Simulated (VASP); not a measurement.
# PPd2 under several levels and settings

Several runs on PPd2, each with its own level, job or cell. The steps: rough relaxation of the start cell, reference run, a single point (r2SCAN + U, through ASE), field gradients at the nuclei (PBEsol + D3, cell expanded) and a single point (PBE + rVV10, cell strained). The cell is generated by rule, not measured, and may not be a known phase.

Main program and level: VASP 6.6.1; PBE; plane waves and PAW (P, Pd), in the first sound run; inputs show where later runs differ.

### Step 1. Starting point

Before any relaxation, the start is as follows. The structure is hexagonal, space group P6/mmm (No. 191). The conventional cell has a = 3.789 Å, b = 3.789 Å, c = 3.898 Å, α = 90.00°, β = 90.00°, γ = 120.00°. Nearest to P lie 6 Pd at 2.19 Å. Pd has 3 Pd at 2.19 Å and 3 P at 2.19 Å nearest. Farther neighbours are not listed.

### Step 2. Rough relaxation of the start cell

The start is only an estimate, so a cheap relaxation brings it near a minimum before any careful run. PBE, the usual starting point, adds the gradient of the density.

File INCAR:

```
SYSTEM = PPd2
PREC = Normal
ENCUT = 400
EDIFF = 1E-05
NELM = 60
ISMEAR = -1
SIGMA = 0.05
LREAL = .FALSE.
ALGO = Fast
GGA = PE
NBANDS = 18
LORBIT = 11
LWAVE = .FALSE.
LCHARG = .FALSE.
IBRION = 2
NSW = 40
ISIF = 3
EDIFFG = -0.04
```

File POSCAR:

```
PPd2
1.0
    3.7887813900      0.0000000000      0.0000000000
   -1.8943907000      3.2811809300      0.0000000000
    0.0000000000      0.0000000000      3.8982710000
P Pd
1 2
Direct
    0.0000000000      0.0000000000      0.0000000000
    0.3333333300      0.6666666700      0.0000000000
    0.6666666700      0.3333333300      0.0000000000
```

File KPOINTS:

```
Automatic mesh
0
Gamma
5 5 4
0 0 0
```

The projector-augmented-wave data sets are P and Pd (PBE family, release 64).

Started as:

```console
> mpirun -np 1 vasp_std
```

The program printed:

```text
[banner, memory and clock lines left out]
running    1 mpi-ranks, on    1 nodes
 distrk:  each k-point on    1 cores,    1 groups
 distr:  one band on    1 cores,    1 groups

 POSCAR found type information on POSCAR P Pd
 POSCAR found :  2 types and       3 ions
 LDA part: xc-table for (Slater+PW92), standard interpolation
 POSCAR, INCAR and KPOINTS ok, starting setup
 FFT: planning ... GRIDC
 FFT: planning ... GRID_SOFT
 FFT: planning ... GRID
 WAVECAR not read
 entering main loop
       N       E                     dE             d eps       ncg     rms          rms(c)
DAV:   1     0.135243731862E+03    0.13524E+03   -0.10899E+04   540   0.103E+03
DAV:   2    -0.694097987807E+01   -0.14218E+03   -0.13803E+03   572   0.263E+02
DAV:   3    -0.107495750160E+02   -0.38086E+01   -0.37851E+01   616   0.454E+01
DAV:   4    -0.107940513123E+02   -0.44476E-01   -0.44458E-01   610   0.497E+00
DAV:   5    -0.107950366112E+02   -0.98530E-03   -0.98528E-03   670   0.738E-01    0.336E+01
RMM:   6    -0.101591479098E+02    0.63589E+00   -0.12450E+00   540   0.778E+00    0.195E+01
RMM:   7    -0.995273535235E+01    0.20641E+00   -0.51724E-01   540   0.516E+00    0.518E+00
RMM:   8    -0.988739342582E+01    0.65342E-01   -0.19507E-01   540   0.328E+00    0.657E-01
RMM:   9    -0.988613281511E+01    0.12606E-02   -0.15346E-02   543   0.927E-01    0.218E-01
RMM:  10    -0.988611024391E+01    0.22571E-04   -0.35759E-03   540   0.420E-01    0.137E-01
RMM:  11    -0.988624670945E+01   -0.13647E-03   -0.10045E-03   543   0.201E-01    0.817E-02
RMM:  12    -0.988619685752E+01    0.49852E-04   -0.24346E-04   525   0.109E-01    0.356E-02
RMM:  13    -0.988619872191E+01   -0.18644E-05   -0.84265E-05   475   0.559E-02
   1 F= -.98861987E+01 E0= -.98770102E+01  d E =-.988620E+01
 curvature:   0.00 expect dE= 0.000E+00 dE for cont linesearch  0.000E+00
 trial: gam= 0.00000 g(F)=  0.541E-43 g(S)=  0.603E+02 ort = 0.000E+00 (trialstep = 0.100E+01)
 search vector abs. value=  0.603E+02
 bond charge predicted
       N       E                     dE             d eps       ncg     rms          rms(c)
DAV:   1    -0.211177029798E+03   -0.20129E+03   -0.57073E+03   548   0.501E+02    0.814E+01
RMM:   2    -0.566892188881E+02    0.15449E+03   -0.23158E+02   543   0.105E+02    0.454E+01
RMM:   3    -0.598737573234E+01    0.50702E+02   -0.78486E+01   540   0.585E+01    0.388E+01
RMM:   4    -0.517081750404E+01    0.81656E+00   -0.79137E+00   541   0.131E+01    0.201E+01
RMM:   5     0.394413692748E+00    0.55652E+01   -0.79687E+00   542   0.156E+01    0.968E+00
RMM:   6    -0.241231406583E+01   -0.28067E+01   -0.95571E+00   556   0.131E+01    0.133E+01
RMM:   7     0.104426490415E+01    0.34566E+01   -0.17800E+00   540   0.825E+00    0.494E+00
RMM:   8     0.119792302989E+01    0.15366E+00   -0.57546E-01   548   0.326E+00    0.282E+00
RMM:   9     0.122083672724E+01    0.22914E-01   -0.10129E-01   548   0.171E+00    0.231E+00
RMM:  10     0.127351160478E+01    0.52675E-01   -0.60613E-02   545   0.138E+00    0.137E+00
RMM:  11     0.129221490159E+01    0.18703E-01   -0.11037E-02   540   0.665E-01    0.398E-01
RMM:  12     0.129337750012E+01    0.11626E-02   -0.33908E-03   549   0.333E-01    0.100E-01
RMM:  13     0.129247577772E+01   -0.90172E-03   -0.12402E-03   554   0.138E-01    0.301E-01
RMM:  14     0.129347622882E+01    0.10005E-02   -0.23463E-04   544   0.733E-02    0.466E-02
RMM:  15     0.129344630445E+01   -0.29924E-04   -0.60006E-05   440   0.296E-02    0.435E-02
RMM:  16     0.129342735770E+01   -0.18947E-04   -0.19244E-05   350   0.247E-02    0.523E-02
RMM:  17     0.129345086339E+01    0.23506E-04   -0.77218E-06   299   0.113E-02    0.256E-02
RMM:  18     0.129344718868E+01   -0.36747E-05   -0.16262E-06   208   0.609E-03
   2 F= 0.12934472E+01 E0= 0.13310720E+01  d E =0.111796E+02
[... from here on, the cycles between the ionic steps are left out ...]
   3 F= -.13222615E+02 E0= -.13202573E+02  d E =-.333642E+01
   4 F= -.14185762E+02 E0= -.14170581E+02  d E =-.429956E+01
   5 F= -.14384504E+02 E0= -.14377675E+02  d E =-.449831E+01
   6 F= -.14796605E+02 E0= -.14786172E+02  d E =-.491041E+01
   7 F= -.14854789E+02 E0= -.14846138E+02  d E =-.496859E+01
   8 F= -.14858285E+02 E0= -.14849315E+02  d E =-.497209E+01
   9 F= -.14869639E+02 E0= -.14859993E+02  d E =-.113532E-01
  10 F= -.14908349E+02 E0= -.14896070E+02  d E =-.500634E-01
  11 F= -.15042658E+02 E0= -.15028117E+02  d E =-.184373E+00
  12 F= -.15515785E+02 E0= -.15502015E+02  d E =-.657500E+00
  13 F= 0.10145243E+02 E0= 0.10167427E+02  d E =0.250035E+02
  14 F= -.15524533E+02 E0= -.15510912E+02  d E =-.666247E+00
  15 F= -.15543395E+02 E0= -.15533158E+02  d E =-.685110E+00
  16 F= -.15543624E+02 E0= -.15532652E+02  d E =-.685339E+00
  17 F= -.15545349E+02 E0= -.15534525E+02  d E =-.172537E-02
  18 F= -.15549945E+02 E0= -.15539558E+02  d E =-.632066E-02
  19 F= -.15556120E+02 E0= -.15546389E+02  d E =-.124957E-01
  20 F= -.15551872E+02 E0= -.15542127E+02  d E =-.824801E-02
  21 F= -.15557477E+02 E0= -.15547926E+02  d E =-.138536E-01
  22 F= -.15562870E+02 E0= -.15553312E+02  d E =-.539230E-02
  23 F= -.15578181E+02 E0= -.15568669E+02  d E =-.207037E-01
  24 F= -.15605020E+02 E0= -.15595483E+02  d E =-.475423E-01
  25 F= -.15644192E+02 E0= -.15634589E+02  d E =-.867146E-01
  26 F= -.15669855E+02 E0= -.15659846E+02  d E =-.112377E+00
  27 F= -.15670184E+02 E0= -.15660245E+02  d E =-.112706E+00
  28 F= -.15670188E+02 E0= -.15660229E+02  d E =-.112710E+00
  29 F= -.15670332E+02 E0= -.15660386E+02  d E =-.144718E-03
  30 F= -.15670669E+02 E0= -.15660775E+02  d E =-.481555E-03
 curvature:  -0.23 expect dE=-0.155E-03 dE for cont linesearch -0.154E-03
 ZBRENT: increasing intervall
 opt :   0.9028  next Energy=   -15.671061 (dE=-0.873E-03)
 bond charge predicted
       N       E                     dE             d eps       ncg     rms          rms(c)
DAV:   1    -0.156749009149E+02   -0.42304E-02   -0.93583E-02   548   0.236E+00    0.415E-01
RMM:   2    -0.156746460910E+02    0.25482E-03   -0.14270E-02   540   0.889E-01    0.432E-01
RMM:   3    -0.156712642474E+02    0.33818E-02   -0.30131E-03   540   0.399E-01    0.887E-02
RMM:   4    -0.156709261600E+02    0.33809E-03   -0.66285E-04   540   0.167E-01    0.302E-02
RMM:   5    -0.156709232186E+02    0.29413E-05   -0.86064E-05   525   0.676E-02
  31 F= -.15670923E+02 E0= -.15661126E+02  d E =-.735699E-03
 curvature:  -0.59 expect dE=-0.136E-04 dE for cont linesearch -0.132E-04
 trial: gam=-0.09476 g(F)=  0.244E-43 g(S)=  0.231E-04 ort = 0.204E-03 (trialstep = 0.253E+00)
 search vector abs. value=  0.115E-05
 reached required accuracy - stopping structural energy minimisation
```

Elapsed: 40 s, on 1 MPI rank of Intel Xeon 6975P-C (Granite Rapids), shared host; peak memory 0.13 GiB.

Lines that name or quote the potential files are left out of all logs, and their timing lines are given in words.

From OUTCAR (step 2):

```text
ion  position               nearest neighbor table
   1  0.000  0.000  0.000-   2 2.19   3 2.19   2 2.19   3 2.19   3 2.19   2 2.19
   2  0.333  0.667  0.000-   3 2.19   3 2.19   1 2.19   1 2.19   1 2.19   3 2.19
   3  0.667  0.333  0.000-   2 2.19   2 2.19   1 2.19   1 2.19   1 2.19   2 2.19

  LATTYP: Found a hexagonal cell.
 ALAT       =     3.7887813900
 C/A-ratio  =     1.0288983709

 Subroutine GETGRP returns: Found 24 space group operations
 (whereof 24 operations were pure point group operations)

The static configuration has the point symmetry D_6h.

 Found     15 irreducible k-points:

   k-points           NKPTS =     15   k-points in BZ     NKDIM =     15   number of bands    NBANDS=     18

   dimension x,y,z NGX =    20 NGY =   20 NGZ =   20
   dimension x,y,z NGXF=    40 NGYF=   40 NGZF=   40

   ENCUT  =  400.0 eV  29.40 Ry    5.42 a.u.   6.18  6.18  6.36*2*pi/ulx,y,z

   NELECT =      25.0000    total number of electrons

 k-points in reciprocal lattice and weights: Automatic mesh
   0.00000000  0.00000000  0.00000000       0.010
   0.20000000 -0.00000000  0.00000000       0.060
   0.40000000 -0.00000000  0.00000000       0.060
   0.20000000  0.20000000  0.00000000       0.060
   0.40000000  0.20000000  0.00000000       0.060
   0.00000000  0.00000000  0.25000000       0.020
   0.20000000 -0.00000000  0.25000000       0.120
   0.40000000 -0.00000000  0.25000000       0.120
   0.20000000  0.20000000  0.25000000       0.120
[...]
0.20000000  0.20000000  0.50000000       0.060
   0.40000000  0.20000000  0.50000000       0.060

 average (electrostatic) potential at core
       1 -80.7007       2 -71.4702       3 -71.4702

 E-fermi :   9.0098

 k-point     1 :       0.0000    0.0000    0.0000
  band No.  band energies     occupation
    ...
      8       7.1964      2.00000
      9       7.1964      2.00000
     10       7.6053      2.00000
     11       8.1698      2.00000
     12       8.1698      2.00000
     13      11.0988      0.00000
     14      11.0988      0.00000
     15      12.2507      0.00000
     16      12.2507      0.00000
     17      13.6457      0.00000
    ...

 k-point     2 :       0.2000   -0.0000    0.0000
  band No.  band energies     occupation
    ...
      8       7.1373      2.00000
      9       7.2233      2.00000
     10       8.0710      2.00000
     11       8.2334      2.00000
     12       8.4845      1.99995
     13       9.3800      0.00122
     14       9.4216      0.00053
     15      13.1779      0.00000
     16      13.8678      0.00000
     17      14.2496      0.00000
    ...

 k-point     3 :       0.4000   -0.0000    0.0000
  band No.  band energies     occupation
    ...
      9       7.2381      2.00000
     10       7.6478      2.00000
     11       7.7827      2.00000
     12       7.9628      2.00000
     13       8.3241      2.00000
     14      10.4063      0.00000
     15      14.1792      0.00000
     16      14.5506      0.00000
     17      16.9714      0.00000
     18      18.7346      0.00000

  Total       -0.0079167     -0.0079167      0.0361878      0.0000000     -0.0000000     -0.0000000
  in kB       -0.2688787     -0.2688787      1.2290642      0.0000000     -0.0000000     -0.0000000
  external PRESSURE =       0.2304356 kB  Pullay stress =       0.0000000 kB

  energy-cutoff  :      400.00
  volume of cell :       47.17
      direct lattice vectors                 reciprocal lattice vectors
     4.509605396 -0.000000001 -0.000000000     0.221748892  0.128026783 -0.000000000
    -2.254802705  3.905432830  0.000000000     0.000000000  0.256053565 -0.000000000
     0.000000000  0.000000000  2.678490308     0.000000000  0.000000000  0.373344640

 POSITION                                       TOTAL-FORCE (eV/Angst)
 -----------------------------------------------------------------------------------
      0.00000     -0.00000      0.00000        -0.000000      0.000000      0.000000
     -0.00000      2.60362     -0.00000         0.000000     -0.000000     -0.000000
      2.25480      1.30181     -0.00000        -0.000000      0.000000      0.000000
 -----------------------------------------------------------------------------------
    total drift:                               -0.000000      0.000000     -0.000000

  FREE ENERGIE OF THE ION-ELECTRON SYSTEM (eV)
  ---------------------------------------------------
  free  energy   TOTEN  =       -15.6709232186 eV

  energy  without entropy=      -15.6513289148  energy(sigma->0) =      -15.66112607

 reached required accuracy - stopping structural energy minimisation

 total charge
# of ion       s       p       d       tot
------------------------------------------
    1        1.074   1.233   0.000   2.307
    2        0.490   0.443   8.581   9.514
    3        0.490   0.443   8.581   9.514
--------------------------------------------------
tot          2.054   2.118  17.162  21.334

[... 3 further parts left out ...]
```

This run has no spin polarisation. Its electron count is odd, so without a moment it is a metal by construction. The k-mesh is coarse for a metal. This relaxation is a rough one on cheap settings, only to bring the start near its minimum. The run keeps the 24 symmetry operations of its start, so it cannot find a distortion of lower symmetry.

Step by step (22 of 31):

```tsv
step	energy less that of the first step (eV)	largest force (eV/Å)	pressure (GPa)	volume (Å³)
1	0.0000	0.0000	95.79	48.46
2	11.1796	0.0000	-49.18	140.14
4	-4.2996	0.0000	-13.13	73.86
5	-4.4983	0.0000	18.56	57.97
7	-4.9686	0.0000	0.56	63.40
8	-4.9721	0.0000	-0.87	64.03
10	-5.0221	0.0000	-0.75	60.95
11	-5.1565	0.0000	-0.22	56.30
12	-5.6296	0.0000	6.47	46.95
14	-5.6383	0.0000	7.19	46.60
15	-5.6572	0.0000	10.62	44.89
17	-5.6592	0.0000	9.73	45.22
18	-5.6637	0.0000	10.07	45.05
20	-5.6657	0.0000	12.37	44.05
21	-5.6713	0.0000	11.33	44.50
22	-5.6767	0.0000	10.90	44.56
24	-5.7188	0.0000	8.14	45.06
25	-5.7580	0.0000	5.23	45.74
27	-5.7840	0.0000	0.62	46.93
28	-5.7840	0.0000	0.39	46.98
30	-5.7845	0.0000	0.22	47.06
31	-5.7847	0.0000	0.02	47.17
```

```tsv
cell as run	before	after	change
a (Å)	3.789	4.510	+19.0 %
b (Å)	3.789	4.510	+19.0 %
c (Å)	3.898	2.678	-31.3 %
volume (Å³/atom)	16.15	15.72	-2.7 %
```

Final coordinates:

```xyz
3
Lattice="4.5096 0.0000 0.0000 -2.2548 3.9054 0.0000 0.0000 0.0000 2.6785" Properties=species:S:1:pos:R:3 pbc="T T T"
P     0.0000    0.0000    0.0000
Pd    0.0000    2.6036    0.0000
Pd    2.2548    1.3018    0.0000
```

This step gave:

| Quantity | Value |
| --- | --- |
| electrons | 25 |
| bands | 18 |
| irreducible k-points | 15 |
| symmetry operations | 24 |
| free energy (TOTEN) | -15.67 eV |
| energy at zero smearing | -15.66 eV |
| Fermi energy | 9.010 eV |
| pressure | 0.02304 GPa |
| metallic | yes |
| SCF cycles over all ionic steps | 258 |

It ends with forces that vanish by symmetry and a pressure of 0.02 GPa.

### Step 3. Reference run

A single point gives energy, forces and stress at these settings.

File INCAR:

```
SYSTEM = PPd2
PREC = Accurate
ENCUT = 400
EDIFF = 1E-06
NELM = 100
ISMEAR = -1
SIGMA = 0.05
LREAL = .FALSE.
ALGO = Normal
GGA = PE
NBANDS = 18
LORBIT = 11
LWAVE = .FALSE.
LCHARG = .FALSE.
ISIF = 2
```

File POSCAR:

```
PPd2
1.0
    4.5096053963     -0.0000000011      0.0000000000
   -2.2548027051      3.9054328298      0.0000000000
    0.0000000000      0.0000000000      2.6784903080
P Pd
1 2
Direct
    0.0000000000      0.0000000000      0.0000000000
    0.3333333300      0.6666666700      0.0000000000
    0.6666666700      0.3333333300      0.0000000000
```

File KPOINTS:

```
Automatic mesh
0
Gamma
6 6 8
0 0 0
```

Started as:

```console
> mpirun -np 1 vasp_std
```

The program printed:

```text
[... set-up lines as in an earlier step ...]
 entering main loop
       N       E                     dE             d eps       ncg     rms          rms(c)
DAV:   1     0.110157067069E+03    0.11016E+03   -0.10469E+04  1260   0.102E+03
DAV:   2    -0.127572917163E+02   -0.12291E+03   -0.11858E+03  1366   0.243E+02
DAV:   3    -0.160224598036E+02   -0.32652E+01   -0.32188E+01  1508   0.394E+01
DAV:   4    -0.160461090175E+02   -0.23649E-01   -0.23642E-01  1396   0.363E+00
DAV:   5    -0.160464636469E+02   -0.35463E-03   -0.35462E-03  1482   0.449E-01    0.111E+01
DAV:   6    -0.157907299261E+02    0.25573E+00   -0.13722E+00  1332   0.104E+01    0.621E+00
DAV:   7    -0.157306957983E+02    0.60034E-01   -0.27365E-01  1382   0.441E+00    0.359E+00
DAV:   8    -0.157139364814E+02    0.16759E-01   -0.85961E-02  1338   0.244E+00    0.500E-01
DAV:   9    -0.157127515490E+02    0.11849E-02   -0.58107E-03  1332   0.468E-01    0.153E-01
DAV:  10    -0.157126943905E+02    0.57158E-04   -0.74136E-04  1354   0.224E-01    0.523E-02
DAV:  11    -0.157126962105E+02   -0.18200E-05   -0.47618E-05  1362   0.538E-02    0.829E-03
DAV:  12    -0.157126947990E+02    0.14115E-05   -0.45141E-06  1366   0.154E-02    0.259E-03
DAV:  13    -0.157126949018E+02   -0.10278E-06   -0.31595E-07   724   0.436E-03
   1 F= -.15712695E+02 E0= -.15707439E+02  d E =-.105111E-01
```

Run time: 7.2 s. Hardware: 1 MPI rank; peak memory 0.15 GiB.

OUTCAR, selected parts (step 3):

```text
  LATTYP: Found a hexagonal cell.
 ALAT       =     4.5096053963
 C/A-ratio  =     0.5939522580

The static configuration has the point symmetry D_6h.

 Found     35 irreducible k-points:

   k-points           NKPTS =     35   k-points in BZ     NKDIM =     35   number of bands    NBANDS=     18

   dimension x,y,z NGX =    30 NGY =   30 NGZ =   18
   dimension x,y,z NGXF=    60 NGYF=   60 NGZF=   36

   ENCUT  =  400.0 eV  29.40 Ry    5.42 a.u.   7.35  7.35  4.37*2*pi/ulx,y,z

   NELECT =      25.0000    total number of electrons

 E-fermi :   8.8543

 k-point     1 :       0.0000    0.0000    0.0000
  band No.  band energies     occupation
    ...
      8       7.2057      2.00000
      9       7.2057      2.00000
     10       7.6168      2.00000
     11       8.1820      2.00000
     12       8.1820      2.00000
     13      11.0877      0.00000
     14      11.0877      0.00000
     15      12.2359      0.00000
     16      12.2359      0.00000
     17      13.6881      0.00000
    ...

 k-point     2 :       0.1667    0.0000    0.0000
  band No.  band energies     occupation
    ...
      8       7.1620      2.00000
      9       7.2262      2.00000
     10       8.1084      2.00000
     11       8.2292      1.99999
     12       8.3315      1.99994
     13       9.6265      0.00000
     14       9.6996      0.00000
     15      13.0244      0.00000
     16      13.8145      0.00000
     17      13.8518      0.00000
    ...

  Total        0.0306660      0.0306660      0.3452077     -0.0000000      0.0000000      0.0000000
  in kB        1.0415260      1.0415260     11.7244709     -0.0000000      0.0000000      0.0000000
  external PRESSURE =       4.6025076 kB  Pullay stress =       0.0000000 kB

  energy-cutoff  :      400.00
  volume of cell :       47.17
      direct lattice vectors                 reciprocal lattice vectors
     4.509605396 -0.000000001  0.000000000     0.221748892  0.128026783  0.000000000
    -2.254802705  3.905432830  0.000000000     0.000000000  0.256053565  0.000000000
     0.000000000  0.000000000  2.678490308     0.000000000  0.000000000  0.373344640

 POSITION                                       TOTAL-FORCE (eV/Angst)
 -----------------------------------------------------------------------------------
      0.00000      0.00000      0.00000         0.000000      0.000000      0.000000
     -0.00000      2.60362      0.00000         0.000000      0.000000     -0.000000
      2.25480      1.30181      0.00000        -0.000000     -0.000000      0.000000
 -----------------------------------------------------------------------------------
    total drift:                               -0.000000      0.000000     -0.000000

  FREE ENERGIE OF THE ION-ELECTRON SYSTEM (eV)
  ---------------------------------------------------
  free  energy   TOTEN  =       -15.7126949018 eV

  energy  without entropy=      -15.7021838437  energy(sigma->0) =      -15.70743937

 total charge
# of ion       s       p       d       tot
------------------------------------------
    1        1.081   1.232   0.000   2.313
    2        0.474   0.444   8.599   9.518
    3        0.474   0.444   8.599   9.518
--------------------------------------------------
tot          2.030   2.120  17.199  21.349

[... 1 part as in an earlier step ...]

[... 7 further parts left out ...]
```

This step gave:

```
SCF cycles              : 13
irreducible k-points    : 35
free energy (TOTEN)     : -15.71 eV
energy at zero smearing : -15.71 eV
Fermi energy            : 8.854 eV
pressure                : 0.4603 GPa
```

At these settings, which differ from those of the relaxation, the cell is under a pressure of 0.5 GPa.

[end of part 1 of 3]

[Lines on the potential files, build, host, timing and source positions are cut from VASP's logs without a mark.]

[Logs are printed without paths, hosts, clocks, repeated set-up lines and the standing remarks that a program may print on its own settings, such as how far it seeks lower states.]

[Hosts, paths, dates, database ids (printed as entryN), source tags and the programs' standing remarks are cut or masked in the printed files.]

[A measured line is paired with the nearest computed mode of its activity, which favours agreement.]

[In band tables of VASP the shares of atoms and orbitals are scaled to a sum of 1 inside the atoms' spheres.]
